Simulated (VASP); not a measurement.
A convergence study with VASP on MgO (rock salt): one setting is varied, all else stays as given below, so the limit is that of these other settings. The cell's lengths are 1 % over those of the tabulated start and one atom is moved, so it is off equilibrium.

```yaml
crystal:
  lattice:
    - [0.00000, 2.12605, 2.12605]
    - [2.12605, 0.00000, 2.12605]
    - [2.12605, 2.12605, 0.00000]
  atoms:
    - { symbol: Mg, position: [0.00000, 0.00000, 0.00000] }
    - { symbol: O, position: [0.48575, 0.51425, 0.51425] }
```

These are PBE GGA, VASP's PBE PAW potentials (set 64) (plane waves; VASP) values and carry that method's errors. The tightest run used: 1000 eV cut-off, 12×12×12 Γ-centred mesh, Gaussian smearing of 0.050 eV, potentials Mg O.

Gaps are read on the run's mesh, which can miss a band edge.

Question: The settings run are ENCUT = 250; ENCUT = 300; ENCUT = 350; ENCUT = 400; ENCUT = 450; ENCUT = 500; ENCUT = 550; ENCUT = 600; ENCUT = 650; ENCUT = 700; ENCUT = 750; ENCUT = 800; ENCUT = 850; ENCUT = 1000. From which on does the stress (every component) stay within 0.5 GPa of the tightest run?

Answer: From ENCUT = 500 on: it is off by 0.09 there and by no more than 0.5 in any finer run, while ENCUT = 450 is off by 1.11.
```
setting       E (eV/atom)  pressure (GPa)  gap on the mesh (eV)  plane waves  difference judged (GPa)
------------  -----------  --------------  --------------------  -----------  -----------------------
ENCUT = 250       -6.0939          -84.81                 4.334          190                    84.63
ENCUT = 300       -6.0338          -38.49                 4.483          259                    38.35
ENCUT = 350       -5.9833          -15.28                 4.459          302                    15.10
ENCUT = 400       -5.9618           -5.28                 4.463          360                     5.09
ENCUT = 450       -5.9540           -1.29                 4.457          444                     1.11
ENCUT = 500       -5.9514           -0.28                 4.454          531                     0.09
ENCUT = 550       -5.9518           -0.30                 4.455          588                     0.11
ENCUT = 600       -5.9530           -0.47                 4.456          654                     0.29
ENCUT = 650       -5.9540           -0.55                 4.457          745                     0.37
ENCUT = 700       -5.9547           -0.51                 4.458          869                     0.33
ENCUT = 750       -5.9550           -0.41                 4.457          934                     0.22
ENCUT = 800       -5.9552           -0.31                 4.457         1004                     0.12
ENCUT = 850       -5.9553           -0.23                 4.458         1106                     0.04
ENCUT = 1000      -5.9553           -0.19                 4.458         1411                     0.00
```

Left out are rungs that failed or repeat a setting and relaxations that didn't move; long series are thinned to 24 rows.

The compound is MgO in the rock salt structure. The cell was not relaxed at this level, it is distorted from the ideal structure.
